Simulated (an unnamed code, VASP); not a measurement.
# One calculation of Zr2CO2, two programs

```
CELL_PARAMETERS angstrom
3.25926 0.00000 0.00000
-1.62963 2.76726 0.00000
0.00000 0.00000 34.00000
ATOMIC_POSITIONS crystal
Zr 0.32730 0.65461 0.54344
Zr 0.67270 0.34539 0.45656
C 0.00000 0.00000 0.50000
O 0.98885 0.97770 0.57486
O 0.01115 0.02230 0.42514
```

Change from the starting cell: strain along x +0.020, atoms relaxed.

Alike in both runs: functional PBE; dispersion D3(BJ); k mesh 12 × 12 × 1; occupations gaussian, width 0.02 eV; no spin polarisation.

The unnamed code relaxed the structure, and its values are those at the end. VASP's run is a single point on that final structure, the one shown.

```csv
,VASP,unnamed code
version,VASP 6.6.1,unnamed code
potentials or method,"VASP PAW PBE potentials, release 64 (Zr_sv, C, O)","scalar-relativistic, plane waves, PAW"
plane-wave cutoff (eV),520,420
valence electrons in the cell,40,40
```

```csv
,VASP,unnamed code,unnamed code less VASP
gap on the k mesh at the Fermi level (eV),0.44,0.44,0.000
least direct gap on the mesh (eV),0.54,0.54,+0.001
rms of the force components (eV/Å),0.010,0.002,-0.0076
```

The functional is the same, so the differences come from potentials, cutoffs and numerics. The unnamed code warned: «stress_scf_threshold_loose».

How long it took:

- unnamed code: 112 s of wall time on 1 thread (processor not recorded), started by `dft run input.yaml --threads 1 --pin off --max-ram 3072MiB --backend cpu --events-out ev --progress --plain --runs-dir out`.

Each time is that of a single run on a host shared with other jobs, which can slow it. The unnamed code's time covers its whole relaxation, of 6 steps. The unnamed code was a development build.
